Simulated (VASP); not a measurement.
# A VASP study of W (Tungsten) (PBE): structure first, properties next, part 4 of 5

What structure and properties does PBE give W (Tungsten), and how near are they to the measured ones? The start is a cell from a database of measured crystal structures.

VASP 6.6.1, plane waves and PAW; the level of theory is named at each step.

So far. Step 12 (Volume scan with PBE, volume scale 1.06): The pressure falls from -11.21 to -15.98 GPa. The parabola predicted -15.82 GPa, +0.17 GPa off. Step 14 (Fit for PBE): The fitted volume lies +0.01 % from the relaxed one. The relaxed cell has a = 3.171 Å (conventional setting).

**15. Elastic constants (PBE)**

This step: PBE; plane waves and PAW (W) (VASP 6.6.1).

IBRION = 6 with ISIF = 3 strains the cell both ways at fixed fractional positions, and adds the ions' share afterwards from the force constants. Stress converges slowly with the basis, so the cutoff is raised.

Input file INCAR:

```
SYSTEM = W
PREC = Accurate
ENCUT = 500
EDIFF = 1E-07
NELM = 100
ISMEAR = 1
SIGMA = 0.2
LREAL = .FALSE.
ALGO = Normal
GGA = PE
NBANDS = 9
LORBIT = 11
LWAVE = .FALSE.
LCHARG = .FALSE.
KPAR = 2
IBRION = 6
NFREE = 2
POTIM = 0.015
ISIF = 3
NSW = 1
```

Input file POSCAR:

```
W
1.0
   -1.5853068471      1.5853068471      1.5853068471
    1.5853068471     -1.5853068471      1.5853068471
    1.5853068471      1.5853068471     -1.5853068471
W
1
Direct
    0.0000000000      0.0000000000      0.0000000000
```

Input file KPOINTS:

```
Automatic mesh
0
Gamma
32 32 32
0 0 0
```

The projector-augmented-wave data sets are W (PBE family, release 64).

Launch:

```bash
$ mpirun -np 2 vasp_std
```

The program printed:

```text
[... set-up lines as in an earlier step ...]
 entering main loop
       N       E                     dE             d eps       ncg     rms          rms(c)
DAV:   1     0.787675018481E+01    0.78768E+01   -0.28808E+03 16186   0.553E+02
DAV:   2    -0.132903506375E+02   -0.21167E+02   -0.20326E+02 19119   0.130E+02
DAV:   3    -0.137000855320E+02   -0.40973E+00   -0.40758E+00 18766   0.145E+01
DAV:   4    -0.137012336205E+02   -0.11481E-02   -0.11480E-02 18836   0.856E-01
DAV:   5    -0.137012362505E+02   -0.26300E-05   -0.26303E-05 18671   0.351E-02    0.203E+01
DAV:   6    -0.132123947052E+02    0.48884E+00   -0.35425E-01 17709   0.387E+00    0.994E+00
DAV:   7    -0.130197397266E+02    0.19265E+00   -0.43788E-01 18712   0.413E+00    0.357E-01
DAV:   8    -0.130183793456E+02    0.13604E-02   -0.23519E-03 17423   0.373E-01    0.152E-01
DAV:   9    -0.130180891855E+02    0.29016E-03   -0.28882E-04 18922   0.823E-02    0.337E-02
DAV:  10    -0.130180918063E+02   -0.26208E-05   -0.20941E-05 19222   0.340E-02    0.225E-02
DAV:  11    -0.130180898423E+02    0.19640E-05   -0.64392E-07 17628   0.875E-03    0.432E-03
DAV:  12    -0.130180898893E+02   -0.46991E-07   -0.38902E-09  9266   0.632E-04
   1 F= -.13018090E+02 E0= -.13017919E+02  d E =-.513133E-03
 Found     1 degrees of freedom:
 Adding 6 more for cell shape distortion
 Finite differences POTIM= 0.01500 DOF=   7
 bond charge predicted
       N       E                     dE             d eps       ncg     rms          rms(c)
DAV:   1    -0.130150281075E+02    0.30617E-02   -0.25357E-01 43688   0.346E+00    0.846E-01
DAV:   2    -0.130133908746E+02    0.16372E-02   -0.20990E-03 48742   0.374E-01    0.363E-01
DAV:   3    -0.130128115841E+02    0.57929E-03   -0.14095E-03 57718   0.217E-01    0.253E-02
DAV:   4    -0.130128128059E+02   -0.12218E-05   -0.12590E-05 46673   0.251E-02    0.122E-02
DAV:   5    -0.130128128757E+02   -0.69855E-07   -0.46624E-06 50350   0.104E-02    0.150E-03
DAV:   6    -0.130128129319E+02   -0.56200E-07   -0.45103E-08 36333   0.183E-03
   2 F= -.13012813E+02 E0= -.13012695E+02  d E =-.354117E-03
[... from here on, the cycles between the ionic steps are left out ...]
   3 F= -.13011510E+02 E0= -.13011342E+02  d E =-.503326E-03
   4 F= -.13012813E+02 E0= -.13012695E+02  d E =-.354104E-03
   5 F= -.13011510E+02 E0= -.13011342E+02  d E =-.503327E-03
   6 F= -.13012813E+02 E0= -.13012695E+02  d E =-.354105E-03
   7 F= -.13011510E+02 E0= -.13011342E+02  d E =-.503330E-03
   8 F= -.13016594E+02 E0= -.13016459E+02  d E =-.404325E-03
   9 F= -.13016594E+02 E0= -.13016459E+02  d E =-.404383E-03
  10 F= -.13016594E+02 E0= -.13016459E+02  d E =-.404372E-03
  11 F= -.13016594E+02 E0= -.13016459E+02  d E =-.404383E-03
  12 F= -.13016594E+02 E0= -.13016459E+02  d E =-.404370E-03
  13 F= -.13016594E+02 E0= -.13016459E+02  d E =-.404385E-03
  14 F= -.13018090E+02 E0= -.13017919E+02  d E =-.513110E-03
 Finite differences progress:
  Degree of freedom:   7/  7
  Displacement:        1/  2
  Total:              13/ 14
 bond charge predicted
       N       E                     dE             d eps       ncg     rms          rms(c)
DAV:   1    -0.130186592002E+02   -0.56933E-03   -0.21285E+00 16518   0.815E+00    0.202E-01
DAV:   2    -0.130187047516E+02   -0.45551E-04   -0.91869E-03 17958   0.981E-01    0.125E-01
DAV:   3    -0.130180846265E+02    0.62013E-03   -0.12880E-03 17544   0.215E-01    0.640E-03
DAV:   4    -0.130180881818E+02   -0.35553E-05   -0.83558E-06 20726   0.219E-02    0.412E-03
DAV:   5    -0.130180897841E+02   -0.16023E-05   -0.30960E-07 17637   0.355E-03    0.564E-04
DAV:   6    -0.130180897821E+02    0.20154E-08   -0.22568E-09  9522   0.428E-04
  15 F= -.13018090E+02 E0= -.13017919E+02  d E =-.513093E-03
 Finite differences progress:
  Degree of freedom:   7/  7
  Displacement:        2/  2
  Total:              14/ 14
```

Run time: 38 min. Hardware: 2 MPI ranks of AMD EPYC 7R43, shared host; peak memory 3.6 GiB.

From OUTCAR (step 15):

```text
   k-points           NKPTS =    897   k-points in BZ     NKDIM =    897   number of bands    NBANDS=      9

   ENCUT  =  500.0 eV  36.75 Ry    6.06 a.u.   5.01  5.01  5.01*2*pi/ulx,y,z

   NELECT =       6.0000    total number of electrons

 E-fermi :   7.7956

 k-point     1 :       0.0000    0.0000    0.0000
  band No.  band energies     occupation
      1      -1.8257      2.00000
      2       6.5227      2.00000
      3       6.5227      2.00000
      4       6.5227      2.00000
      5       9.9652     -0.00000
      6       9.9652     -0.00000
      7      22.9685      0.00000
      8      22.9685      0.00000
      9      22.9685      0.00000

  Total        0.0317956      0.0317956      0.0317956     -0.0000000      0.0000000      0.0000000
  in kB        3.1965253      3.1965253      3.1965253     -0.0000000      0.0000000      0.0000000
  external PRESSURE =       3.1965253 kB  Pullay stress =       0.0000000 kB

 POSITION                                       TOTAL-FORCE (eV/Angst)
 -----------------------------------------------------------------------------------
     -0.01500      0.00000      0.00000         0.000000     -0.000000     -0.000000
 -----------------------------------------------------------------------------------
    total drift:                               -0.000004     -0.000000     -0.000000

  FREE ENERGIE OF THE ION-ELECTRON SYSTEM (eV)
  ---------------------------------------------------
  free  energy   TOTEN  =       -13.0180897821 eV

  energy  without entropy=      -13.0175766894  energy(sigma->0) =      -13.01791875

  SYMMETRIZED ELASTIC MODULI (kBar)
 Direction    XX          YY          ZZ          XY          YZ          ZX
 --------------------------------------------------------------------------------
 XX        5296.4248   2073.2089   2073.2089     -0.0000      0.0000      0.0000
 YY        2073.2089   5296.4248   2073.2089      0.0000     -0.0000     -0.0000
 ZZ        2073.2089   2073.2089   5296.4248      0.0000     -0.0000     -0.0000
 XY          -0.0000      0.0000      0.0000   1339.1268      0.0000      0.0000
 YZ           0.0000     -0.0000     -0.0000      0.0000   1339.1268      0.0000
 ZX           0.0000     -0.0000     -0.0000      0.0000      0.0000   1339.1268
 --------------------------------------------------------------------------------

 Eigenvectors and eigenvalues of the dynamical matrix
 ----------------------------------------------------

   1 f  =    0.000000 THz     0.000000 2PiTHz    0.000000 cm-1     0.000000 meV
             X         Y         Z           dx          dy          dz
      0.000000  0.000000  0.000000     0.813733    0.581238    0.000000

   2 f  =    0.000000 THz     0.000000 2PiTHz    0.000000 cm-1     0.000000 meV
             X         Y         Z           dx          dy          dz
      0.000000  0.000000  0.000000     0.581238   -0.813733    0.000000

   3 f  =    0.000000 THz     0.000000 2PiTHz    0.000000 cm-1     0.000000 meV
             X         Y         Z           dx          dy          dz
      0.000000  0.000000  0.000000     0.000000    0.000000    1.000000

 ELASTIC MODULI CONTR FROM IONIC RELAXATION (kBar)
 Direction    XX          YY          ZZ          XY          YZ          ZX
 --------------------------------------------------------------------------------
 XX           0.0000      0.0000      0.0000      0.0000      0.0000      0.0000
 YY           0.0000      0.0000      0.0000      0.0000      0.0000      0.0000
 ZZ           0.0000      0.0000      0.0000      0.0000      0.0000      0.0000
 XY           0.0000      0.0000      0.0000      0.0000      0.0000      0.0000
 YZ           0.0000      0.0000      0.0000      0.0000      0.0000      0.0000
 ZX           0.0000      0.0000      0.0000      0.0000      0.0000      0.0000
 --------------------------------------------------------------------------------

 TOTAL ELASTIC MODULI (kBar)
 Direction    XX          YY          ZZ          XY          YZ          ZX
 --------------------------------------------------------------------------------
 XX        5296.4248   2073.2089   2073.2089     -0.0000      0.0000      0.0000
 YY        2073.2089   5296.4248   2073.2089      0.0000     -0.0000     -0.0000
 ZZ        2073.2089   2073.2089   5296.4248      0.0000     -0.0000     -0.0000
 XY          -0.0000      0.0000      0.0000   1339.1268      0.0000      0.0000
 YZ           0.0000     -0.0000     -0.0000      0.0000   1339.1268      0.0000
 ZX           0.0000     -0.0000     -0.0000      0.0000      0.0000   1339.1268
 --------------------------------------------------------------------------------

[... 3 parts as in an earlier step ...]

[... 12 further parts left out ...]
```

CONTCAR:

```
W
   1.00000000000000
    -1.5853068471000000    1.5853068471000000    1.5853068471000000
     1.5853068471000000   -1.5853068471000000    1.5853068471000000
     1.5853068471000000    1.5853068471000000   -1.5853068471000000
  W
     1
Direct
     0.0000000000000000   -0.0047309453142903   -0.0047309453142903
```

The last energy, forces, stress and levels in OUTCAR belong to the last displaced cell, not to the cell of POSCAR.

Numbers from this step:

* irreducible k-points: 897
* pressure of the cell: 0.3203 GPa
* largest force of the cell: 0 eV/Å
* mechanically stable: yes
* bulk modulus (Voigt): 314.8 GPa
* shear modulus (Voigt): 144.8 GPa
* bulk modulus (Hill): 314.8 GPa
* shear modulus (Hill): 144.2 GPa
* Young's modulus: 375.3 GPa
* Poisson's ratio: 0.3013

Elastic constants with relaxed ions, Voigt order xx yy zz yz xz xy (GPa):

```
529.6 207.3 207.3   0.0   0.0   0.0
207.3 529.6 207.3   0.0   0.0   0.0
207.3 207.3 529.6   0.0   0.0   0.0
  0.0   0.0   0.0 133.9   0.0   0.0
  0.0   0.0   0.0   0.0 133.9   0.0
  0.0   0.0   0.0   0.0   0.0 133.9
```

The bulk modulus from the tensor differs from that of the volume scan by +0 %; the two differ in cutoff and mesh, and so in the cell's distance from its minimum. B/G is 2.18, which by Pugh's rule of thumb (1.75) points to a ductile solid. The Zener ratio 2C44/(C11 - C12) is 0.83, where 1 means isotropic. With the density of 19.16 g/cm³ the Hill moduli give sound speeds of 5.14 km/s (longitudinal) and 2.74 km/s (transverse), and from their mean a Debye temperature of 363 K.

**16. Core levels (PBE)**

ICORELEVEL = 1 prints the core eigenvalues in the potential of the ground state.

Input file INCAR:

```
SYSTEM = W
PREC = Accurate
ENCUT = 400
EDIFF = 1E-06
NELM = 100
ISMEAR = 1
SIGMA = 0.2
LREAL = .FALSE.
ALGO = Normal
GGA = PE
NBANDS = 9
LORBIT = 11
LWAVE = .FALSE.
LCHARG = .FALSE.
KPAR = 2
ICORELEVEL = 1
```

POSCAR is that of step 15.

Input file KPOINTS:

```
Automatic mesh
0
Gamma
9 9 9
0 0 0
```

Launch:

```bash
$ mpirun -np 2 vasp_std
```

The program printed:

```text
[... set-up lines as in an earlier step ...]
 entering main loop
       N       E                     dE             d eps       ncg     rms          rms(c)
[... 12 cycles as in an earlier step ...]
   1 F= -.13030989E+02 E0= -.13029160E+02  d E =-.548500E-02
```

It took 2.8 s on 2 MPI ranks; peak memory 0.18 GiB; 4.4 s of CPU time.

OUTCAR, selected parts (step 16):

```text
   NELECT =       6.0000    total number of electrons

 the core state eigenenergies are
   1-  1s -69455.2655  2s -11976.0724  2p -10469.6642  3s  -2748.7960  3p  -2302.9079
       3d  -1790.8667  4s   -557.2771  4p   -411.0614  4d   -225.9395  4f    -20.8270
       5s    -66.4652  5p    -30.6343

 E-fermi :   7.8179

 k-point     2 :       0.1111    0.0000    0.0000
  band No.  band energies     occupation
      1      -1.2605      2.00000
      2       6.1866      2.00000
      3       6.4219      2.00000
      4       7.0951      2.00000
      5       9.5174     -0.00000
      6       9.9822     -0.00000
      7      23.4011      0.00000
      8      23.9579      0.00000
      9      24.2247      0.00000

[... 17 parts as in an earlier step ...]

[... 3 further parts left out ...]
```

These are scalar-relativistic Kohn-Sham levels of the ground state, with no core hole, so they are not binding energies.

Numbers from this step:

```yaml
irreducible_k_points: 35
free_energy_toten: -13.03 eV
energy_at_zero_smearing: -13.03 eV
fermi_energy: 7.818 eV
pressure: 0.006454 GPa
```

Kohn-Sham core levels. Core levels, by row:

```csv
atom,shell,level below the Fermi level (eV)
W1,1s,69463
W1,2s,11984
W1,2p,10478
W1,3s,2757
W1,3p,2311
W1,3d,1799
W1,4s,565.1
W1,4p,418.9
W1,4d,233.8
W1,4f,28.64
W1,5s,74.28
W1,5p,38.45
```

(Continued in part 5 of 5.)

[Lines on the potential files, build, host, timing and source positions are cut from VASP's logs without a mark.]

[Logs are printed without paths, hosts, clocks, repeated set-up lines and the standing remarks that a program may print on its own settings, such as how far it seeks lower states.]

[Hosts, paths, dates, database ids (printed as entryN), source tags and the programs' standing remarks are cut or masked in the printed files.]

[A measured line is paired with the nearest computed mode of its activity, which favours agreement.]

[In band tables of VASP the shares of atoms and orbitals are scaled to a sum of 1 inside the atoms' spheres.]
